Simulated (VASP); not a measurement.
# Zr2AlN in VASP: further runs, part 2 of 2

VASP 6.6.1.

**3. Single point, PBE**

Input file INCAR:

```
SYSTEM = Zr2AlN
PREC     = Accurate       ! precision mode
ENCUT    = 520            ! plane-wave cutoff, eV
EDIFF    = 1E-6           ! SCF threshold, eV
ISMEAR   = 0              ! smearing method
SIGMA    = 0.1            ! smearing width, eV
LREAL    = .False.        ! projectors in reciprocal space
LASPH    = .True.         ! aspherical terms in the spheres
NELM     = 120            ! most SCF steps
ALGO     = Normal         ! electronic algorithm
ISIF     = 2              ! what is computed and relaxed
LWAVE    = .False.        ! write WAVECAR
LCHARG   = .False.        ! write CHGCAR
GGA      = PE             ! functional
NBANDS   = 60             ! bands
ISYM     = 0            
GGA_COMPAT= .False.
```

Input file KPOINTS:

```
Automatic mesh
0
Gamma
  4 4 4
  0 0 0
```

Input file POSCAR:

```
Zr2AlN
1.0
    5.7492095720      0.1230175789      0.3941806630
    0.0990165076      5.9334612959     -0.3860970205
    0.4134675711     -0.3826146588      5.8565935901
Zr Al N
6 3 3
Direct
    0.4029874156      0.1993818235      0.2712009329
    0.4720196006      0.3583448578      0.7703827239
    0.1780036151      0.7397306757      0.0834756689
    0.8696569147      0.0376207725      0.4716384330
    0.9809098383      0.5345405981      0.5620014726
    0.9729710147      0.2312922529      0.9867245977
    0.3163632643      0.8903740903      0.6164010946
    0.6628646193      0.8696565467      0.8971251686
    0.6415200541      0.6259922560      0.2513403690
    0.1597697075      0.2197939699      0.6083859290
    0.3334143208      0.0400399307      0.9383239858
    0.7065041015      0.3534278449      0.4002978753
```

Potentials or basis: VASP PAW PBE potentials, release 64 (Zr_sv, Al, N).

Started as:

```sh
cat potpaw_PBE.64/Zr_sv/POTCAR potpaw_PBE.64/Al/POTCAR potpaw_PBE.64/N/POTCAR > POTCAR
mpirun -np 1 vasp_std > vasp.out
```

OUTCAR:

```text
SYSTEM = Zr2AlN
   PREC = Accurate
   ENCUT = 520
   EDIFF = 1E-6
   ISMEAR = 0
   LREAL = .False.
   LASPH = .True.
   NELM = 120
   ISIF = 2
   GGA = PE
   ISYM = 0

 ion  position               nearest neighbor table
   1  0.403  0.199  0.271-  11 2.16  12 2.18  10 2.25   7 2.91   9 2.93   8 2.95   2 3.05   2 3.19
                             6 3.19   3 3.20   5 3.24   4 3.25   4 3.36   6 3.50   9 3.62   3 3.78
   2  0.472  0.358  0.770-  10 2.28  11 2.36  12 2.40   7 3.02   3 3.04   1 3.05   4 3.12   6 3.14
                             1 3.19   5 3.28   8 3.28   8 3.30   9 3.35   6 3.41   5 3.42   7 3.52
   3  0.178  0.740  0.083-  11 2.24   7 3.01   8 3.02   4 3.03   2 3.04   9 3.06   1 3.20   9 3.24
                             6 3.26   5 3.29   6 3.29   7 3.36   8 3.40   5 3.50   1 3.78
   4  0.870  0.038  0.472-  12 2.19  10 2.21   8 2.93   7 2.96   3 3.03   5 3.04   9 3.04   2 3.12
                             5 3.17   6 3.20   6 3.24   1 3.25   1 3.36   7 3.36
   5  0.981  0.535  0.562-  10 2.17  12 2.20   7 2.93   9 2.94   8 3.00   4 3.04   4 3.17   1 3.24
                             6 3.26   2 3.28   3 3.29   2 3.42   3 3.50   6 3.63
   6  0.973  0.231  0.987-  11 2.30  10 2.33  12 2.69   8 2.88   9 3.09   2 3.14   1 3.19   7 3.19
                             4 3.20   4 3.24   5 3.26   3 3.26   3 3.29   2 3.41   1 3.50   5 3.63
   7  0.316  0.890  0.616-  11 2.00  10 2.14   8 2.77   9 2.90   1 2.91   5 2.93   4 2.96   3 3.01
                             2 3.02   6 3.19   3 3.36   4 3.36   2 3.52
   8  0.663  0.870  0.897-  11 2.09   9 2.68   7 2.77   6 2.88   4 2.93   1 2.95   5 3.00   3 3.02
                             2 3.28   2 3.30   3 3.40
   9  0.642  0.626  0.251-  12 1.99   8 2.68   7 2.90   1 2.93   5 2.94   4 3.04   3 3.06   6 3.09
                             3 3.24   2 3.35   1 3.62
  10  0.160  0.220  0.608-   7 2.14   5 2.17   4 2.21   1 2.25   2 2.28   6 2.33
  11  0.333  0.040  0.938-   7 2.00   8 2.09   1 2.16   3 2.24   6 2.30   2 2.36
  12  0.707  0.353  0.400-   9 1.99   1 2.18   4 2.19   5 2.20   2 2.40   6 2.69

IMPORTANT INFORMATION: All symmetrisations will be switched off!
NOSYMM: (Re-)initialisation of all symmetry stuff for point group C_1.

----------------------------------------------------------------------------------------

                                     Primitive cell

  volume of cell :     197.8620

  direct lattice vectors                    reciprocal lattice vectors
     5.749209572  0.123017579  0.394180663     0.174880166 -0.003737645 -0.012590485
     0.099016508  5.933461296 -0.386097020    -0.004403489  0.169349332  0.011374570
     0.413467571 -0.382614659  5.856593590    -0.012060689  0.011415950  0.172344999

  length of vectors
     5.764019641  5.946834295  5.883624554     0.175372639  0.169788008  0.173143243

  position of ions in fractional coordinates (direct lattice)
     0.402987416  0.199381823  0.271200933
     0.472019601  0.358344858  0.770382724
     0.178003615  0.739730676  0.083475669
     0.869656915  0.037620772  0.471638433
     0.980909838  0.534540598  0.562001473
     0.972971015  0.231292253  0.986724598
     0.316363264  0.890374090  0.616401095
     0.662864619  0.869656547  0.897125169
     0.641520054  0.625992256  0.251340369
     0.159769707  0.219793970  0.608385929
     0.333414321  0.040039931  0.938323986
     0.706504102  0.353427845  0.400297875

  ion indices of the primitive-cell ions
   primitive index   ion index
                 1           1
                 2           2
                 3           3
                 4           4
                 5           5
                 6           6
[... 67 lines left out ...]
   NGXF,Y,Z  is equivalent  to a cutoff of  27.69, 26.84, 27.13 a.u.
 SYSTEM =  Zr2AlN
   PREC   = accura    normal or accurate (medium, high low for compatibility)
   ISTART =      0    job   : 0-new  1-cont  2-samecut
   ICHARG =      2    charge: 1-file 2-atom 10-const
   ISPIN  =      1    spin polarized calculation?
   LNONCOLLINEAR =      F non collinear calculations
   LSORBIT =      F    spin-orbit coupling
   LASPH  =      T    aspherical Exc in radial PAW
   ENCUT  =  520.0 eV  38.22 Ry    6.18 a.u.  10.72 11.06 10.94*2*pi/ulx,y,z
   NELM   =    120;   NELMIN=  2; NELMDL= -5     # of ELM steps
   EDIFF  = 0.1E-05   stopping-criterion for ELM
   LREAL  =      F    real-space projection
   EDIFFG = 0.1E-04   stopping-criterion for IOM
   NSW    =      0    number of steps for IOM
   IBRION =     -1    ionic relax: 0-MD 1-quasi-New 2-CG
   NFREE  =      0    steps in history (QN), initial steepest desc. (CG)
   ISIF   =      2    stress and relaxation
   ISYM   =      0    0-nonsym 1-usesym 2-fastsym
   POTIM  = 0.5000    time-step for ionic-motion
   TEBEG  =    0.0;   TEEND  =   0.0 temperature during run
   PSTRESS=    0.0 pullay stress
   NELECT =      96.0000    total number of electrons
   NUPDOWN=      -1.0000    fix difference up-down
   EMIN   =  10.00;   EMAX   =-10.00  energy-range for DOS
   EFERMI =   0.00;   METHOD = LEGACY
   ISMEAR =     0;   SIGMA  =   0.10  broadening in eV -4-tet -1-fermi 0-gaus
   EFERMI_NEDOS =   21; number of points for ismear=-14 and -15
   IALGO  =     38    algorithm
   IMIX   =      4    mixing-type and parameters
     AMIX     =   0.40;   BMIX     =  1.00
     AMIX_MAG =   1.60;   BMIX_MAG =  1.00
  volume/ion in A,a.u.               =      16.49       111.27
  Fermi-wavevector in a.u.,A,eV,Ry     =   1.286405  2.430953 22.515439  1.654838
  Thomas-Fermi vector in A             =   2.418482
   LORBIT       =      0    0 simple, 1 ext, 2 COOP (PROOUT), +10 PAW based schemes
   GGA     = PE    functional components
   LHFCALC =     F    Hartree Fock is set to
   AEXX    =    0.0000 exact exchange contribution
   IVDW    =     0    specifies the selected vdW correction
   LEPSILON=     F    determine dielectric tensor
   LRPA    =     F    only Hartree local field effects (RPA)
 non-spin polarized calculation
 Gauss-broadening in eV      SIGMA  =   0.10
  energy-cutoff  :      520.00
  volume of cell :      197.86
 maximum number of plane-waves:      5348
 NGX is ok and might be reduce to    48
   NGX = 21   NGY = 23   NGZ = 21

 number of electron      95.9999999 magnetization

 Free energy of the ion-electron system (eV)
  ---------------------------------------------------
  ext. energy  EPLUGINS =         0.00000000
  ---------------------------------------------------
  free energy    TOTEN  =       -97.23691765 eV

  energy without entropy =      -97.21126104  energy(sigma->0) =      -97.22408935

 E-fermi :   9.0803     XC(G=0): -11.2137

 val. band max:        9.0758337413   @ k =   0.0000   0.2500   0.0000
 cond. band min:       9.0860435461   @ k =   0.2500   0.2500  -0.0000
 fundamental gap:      0.0102098048
 Fermi energy:         9.0802890072

 k-point     1 :       0.0000    0.0000    0.0000
  band No.  band energies     occupation
      1     -39.8040      2.00000
      2     -39.7082      2.00000
      3     -39.6099      2.00000
      4     -39.5826      2.00000
      5     -39.5750      2.00000
      6     -39.4395      2.00000
[... 1501 lines left out ...]
     59      12.0568      0.00000
     60      12.1717      0.00000

 [... further k-points ...]

------------------------ aborting loop because EDIFF is reached ----------------------------------------

  FORCE on cell =-STRESS in cart. coord.  units (eV):
  Direction    XX          YY          ZZ          XY          YZ          ZX
  --------------------------------------------------------------------------------------
  -------------------------------------------------------------------------------------
  Total        0.2027264      0.1664484      0.1433467      0.0466252     -0.0583409     -0.0080742
  in kB        1.6415666      1.3478074      1.1607420      0.3775448     -0.4724123     -0.0653807
  external PRESSURE =       1.3833720 kB  Pullay stress =       0.0000000 kB

 VOLUME and BASIS-vectors are now :
 -----------------------------------------------------------------------------
  energy-cutoff  :      520.00
  volume of cell :      197.86
      direct lattice vectors                 reciprocal lattice vectors
     5.749209572  0.123017579  0.394180663     0.174880166 -0.003737645 -0.012590485
     0.099016508  5.933461296 -0.386097020    -0.004403489  0.169349332  0.011374570
     0.413467571 -0.382614659  5.856593590    -0.012060689  0.011415950  0.172344999

 POSITION                                       TOTAL-FORCE (eV/Angst)
 -----------------------------------------------------------------------------------
      2.44873      1.12883      1.67018         0.003797     -0.009840      0.007697
      3.06775      1.88953      4.55952         0.000416      0.009644      0.009637
      1.13114      4.37912      0.27344         0.019034     -0.003319      0.006135
      5.19857      0.14975      3.09047         0.004362     -0.038006      0.034495
      5.92475      3.07732      3.47169        -0.013203      0.027026      0.010870
      6.02469      1.11452      6.07307        -0.007745      0.013163      0.008292
      2.16186      5.08607      3.39094         0.010590     -0.010517      0.006242
      4.26799      4.89836      5.17961        -0.021940      0.006765     -0.005237
      3.85414      3.69705      1.48318         0.005259     -0.005466     -0.012389
      1.19186      1.09102      3.54119         0.003007      0.003057     -0.008318
      2.30880     -0.08043      5.61135        -0.005124      0.008221     -0.030533
      4.26235      2.03080      2.48641         0.001547     -0.000729     -0.026892
 -----------------------------------------------------------------------------------
    total drift:                                0.000447      0.000303     -0.000736

  FREE ENERGIE OF THE ION-ELECTRON SYSTEM (eV)
  ---------------------------------------------------
  free  energy   TOTEN  =       -97.2369176539 eV

  energy  without entropy=      -97.2112610441  energy(sigma->0) =      -97.22408935
```

It took 13 min on 1 thread of Oxide Virtual Turin-like, shared host; peak memory 0.49 GiB.

What came out:

| Item | Value |
| --- | --- |
| Free energy | -97.2369 eV |
| Pressure | 0.1 GPa |
| Largest force | 0.052 eV/Å |
| Band gap on the k mesh | zero (bands 48 and 49 overlap by 0.12 eV) |

Forces in eV/Å, atoms in the order of the input:
```
Zr   0.004 -0.010  0.008
Zr   0.000  0.010  0.010
Zr   0.019 -0.003  0.006
Zr   0.004 -0.038  0.034
Zr  -0.013  0.027  0.011
Zr  -0.008  0.013  0.008
Al   0.011 -0.011  0.006
Al  -0.022  0.007 -0.005
Al   0.005 -0.005 -0.012
N    0.003  0.003 -0.008
N   -0.005  0.008 -0.031
N    0.002 -0.001 -0.027
```

**4. Single point, PBE**

This run uses another cell than the first one, of 16.90 Å³/atom.

Input file INCAR:

```
ALGO = Normal ; EDIFF = 1E-6
ENCUT = 520 ; GGA = PE
GGA_COMPAT = F ; ISIF = 2
ISMEAR = 0 ; ISYM = 0
LASPH = T ; LCHARG = F
LREAL = F ; LWAVE = F
NBANDS = 60 ; NELM = 120
PREC = Accurate ; SIGMA = 0.1
```

Input file KPOINTS:

```
k-points
0
Gamma
  4 4 4
```

Input file POSCAR:

```
Zr2AlN
1.0
    5.7793276752     -0.2584290622      0.4027053434
   -0.2384914183      6.0596127784      0.3999756491
    0.4127802563      0.4521761420      5.8609452275
Zr Al N
6 3 3
Direct
    0.2681868518      0.8056352202      0.3109187282
    0.1883300476      0.0320522234      0.7835513061
    0.3374660110      0.5251630934      0.9381410408
    0.5585636215      0.3879663931      0.4857278912
    0.6669294632      0.1614300467      0.0285719287
    0.7076489329      0.8682360758      0.6125486507
    0.0502466102      0.2465481393      0.3047700803
    0.0004917119      0.4697905148      0.6615568275
    0.8265401026      0.6553552570      0.0795024670
    0.6939699456      0.5143723127      0.8015520069
    0.4620009340      0.8721981847      0.9534070136
    0.4730536598      0.0556163515      0.4247468471
```

Started as:

```sh
cat potpaw_PBE.64/Zr_sv/POTCAR potpaw_PBE.64/Al/POTCAR potpaw_PBE.64/N/POTCAR > POTCAR
mpirun -np 1 vasp_std > vasp.out
```

Wall time 11 min (1 thread of Oxide Virtual Turin-like, shared host); peak memory 0.5 GiB.

The run converged. Its results:

| Item | Value |
| --- | --- |
| Free energy | -96.8430 eV |
| Pressure | 0.1 GPa |
| Largest force | 0.041 eV/Å |
| Band gap on the k mesh | zero (bands 48 and 49 overlap by 0.30 eV) |

Forces on the atoms (eV/Å):
```
Zr  -0.011  0.008 -0.012
Zr  -0.016 -0.007  0.008
Zr  -0.034 -0.016  0.008
Zr  -0.002  0.004 -0.006
Zr   0.000 -0.003  0.006
Zr   0.041  0.003  0.004
Al   0.012 -0.003  0.003
Al   0.001  0.010  0.002
Al  -0.008  0.006 -0.014
N    0.030 -0.004  0.014
N    0.010  0.002  0.008
N   -0.024  0.002 -0.021
```

Stress tensor (GPa, compression positive):
```
 0.04 -0.02  0.05
-0.02  0.18  0.00
 0.05  0.00  0.06
```

Levels at points of the mesh, in eV from the Fermi level:
```tsv
k point	band 45	band 46	band 47	band 48	band 49	band 50	band 51	band 52
(0.00, 0.00, 0.00)	-1.03	-0.89	-0.57	-0.02	0.21	0.42	0.80	1.17
(0.50, 0.00, 0.00)	-0.92	-0.65	-0.38	-0.31	-0.12	0.21	0.65	0.74
(0.00, 0.50, 0.00)	-0.92	-0.71	-0.28	-0.13	0.24	0.35	0.72	0.99
(0.50, 0.50, 0.00)	-0.97	-0.39	-0.27	-0.12	0.13	0.21	0.69	0.83
(0.00, 0.00, 0.50)	-0.83	-0.70	-0.39	0.12	0.34	0.49	1.13	1.25
(0.50, 0.00, 0.50)	-1.18	-1.03	-0.50	-0.28	0.14	0.53	0.70	1.00
(0.00, 0.50, 0.50)	-0.82	-0.67	-0.27	0.04	0.40	0.72	0.85	1.18
(0.50, 0.50, 0.50)	-0.92	-0.80	-0.60	-0.33	-0.08	0.75	1.00	1.13
```

**5. Summary**

| cell | gap on the mesh (eV) | pressure (GPa) | largest force (eV/Å) |
| --- | --- | --- | --- |
| a = 5.598, b = 5.822, c = 6.152 Å, angles 98.6, 91.2, 85.3°, 12 atoms, atomic positions A | none | 0.1 | 0.04 |
| a = 5.764, b = 5.947, c = 5.884 Å, angles 97.4, 82.1, 88.1°, 12 atoms, atomic positions B | none | 0.1 | 0.05 |
| a = 5.799, b = 6.077, c = 5.893 Å, angles 82.0, 82.2, 94.5°, 12 atoms, atomic positions C | none | 0.1 | 0.04 |

Alike in all rows: task single point; level PBE; potentials or basis VASP PAW PBE potentials, release 64 (Zr_sv, Al, N); no spin polarisation; k mesh 4 × 4 × 4; cutoff (eV) 520; smearing gaussian 0.1 eV.

Absolute energies hang on the potentials; compare differences alone.

The gap in the log of VASP goes by the Fermi energy; the results here count the filled bands.